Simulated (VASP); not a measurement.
```yaml
crystal:
  lattice:
    - [0.00000, 2.82900, 2.82900]
    - [2.82900, 0.00000, 2.82900]
    - [2.82900, 2.82900, 0.00000]
  atoms:
    - { symbol: Ge, position: [0.00000, 0.00000, 0.00000] }
    - { symbol: Ge, position: [0.25000, 0.25000, 0.25000] }
```

The base run (VASP): PBE GGA, plane waves, VASP's PBE PAW potentials (set 64). Settings: 400 eV cut-off, 7×7×7 Γ-centred mesh, Gaussian smearing of 0.050 eV, potentials Ge_d.

One setting is varied; ΔE counts from the base run. The base run took about 10 core-seconds. The timings are rough (shared machines, no repeats); factors under 2 mean little.

Pressures at a finite cut-off, here 400 eV, hold a Pulay part, which wasn't tested here. The slightly lower pressures at ISYM = 0 and -1 are numerical, not physical: the crystal and the full k-mesh are the same, and a fully converged run would give the same pressure with or without symmetry.

| setting | cost over the base run | electronic steps | ΔE (meV/atom) | pressure (GPa) |
|---|---|---|---|---|
| SYMPREC = 1E-3 | within a factor of 2 | 12 | 0.0 | 3.20 |
| ISYM = 1 | within a factor of 2 | 12 | 0.0 | 3.20 |
| base run | reference | 12 | 0.0 | 3.20 |
| ISYM = 0 | about 6 times | 12 | 0.0 | 3.15 |
| ISYM = -1 | about 10 times | 12 | 0.0 | 3.14 |

Left out are runs that failed, have no time on record or changed the cell.

The compound is Ge in the diamond structure. The cell was not relaxed at this level.
